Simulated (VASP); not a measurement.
All values below come from PBE GGA, VASP's PBE PAW potentials (set 64) (plane waves; VASP 6.6.1).

Input for VASP

POSCAR:
```
BN
1
    2.5163970000     0.0000000000     0.0000000000
   -1.2581990000     2.1792640000     0.0000000000
    0.0000000000     0.0000000000     4.1647150000
B N
2 2
Direct
  0.6666670000   0.3333330000   0.9997200000
  0.3333330000   0.6666670000   0.4997200000
  0.6666670000   0.3333330000   0.6252800000
  0.3333330000   0.6666670000   0.1252800000
```

File KPOINTS:
```
K-points
0
G
10 10 6
0 0 0
```

### INCAR
```
SYSTEM  =  BN
PREC  =  Accurate; ENCUT  =  400; LREAL  =  .FALSE.
LASPH  =  .TRUE.
EDIFF  =  1E-6; NELM  =  100; ALGO  =  Normal
ISMEAR  =  0; SIGMA  =  0.01
GGA  =  PE
ISIF  =  2
LWAVE  =  .FALSE.; LCHARG  =  .FALSE.
```

POTCAR, in this order: B N (PBE.64 set). Program: vasp_std.

At this cut-off the stress carries a Pulay error, which pulls relaxed volumes low.

Problem. What does the run give for the energy per atom (σ→0), pressure?

Solution. 
```json
{
 "energy per atom (σ→0)": "-8.690 eV/atom",
 "pressure": "11.53 GPa"
}
```

OSZICAR:
```
...
DAV:   6    -0.349592618814E+02    0.18355E+01   -0.46629E+00  1632   0.173E+01    0.487E+00
DAV:   7    -0.347919164765E+02    0.16735E+00   -0.25310E-01  1608   0.460E+00    0.287E+00
DAV:   8    -0.347605388532E+02    0.31378E-01   -0.73835E-02  1500   0.255E+00    0.226E-01
DAV:   9    -0.347597909010E+02    0.74795E-03   -0.20092E-03  1740   0.424E-01    0.129E-01
DAV:  10    -0.347600185690E+02   -0.22767E-03   -0.33797E-04  1568   0.184E-01    0.239E-02
DAV:  11    -0.347600258913E+02   -0.73223E-05   -0.56145E-05  1704   0.632E-02    0.145E-02
DAV:  12    -0.347600267066E+02   -0.81536E-06   -0.85871E-06  1668   0.275E-02
   1 F= -.34760027E+02 E0= -.34760027E+02  d E =-.106436E-48
```

The structure is wurtzite BN from a computed database's entry, with its cell scaled; how it stands against other phases isn't given here. The cell is compressed and was not relaxed, hence the positive pressure.
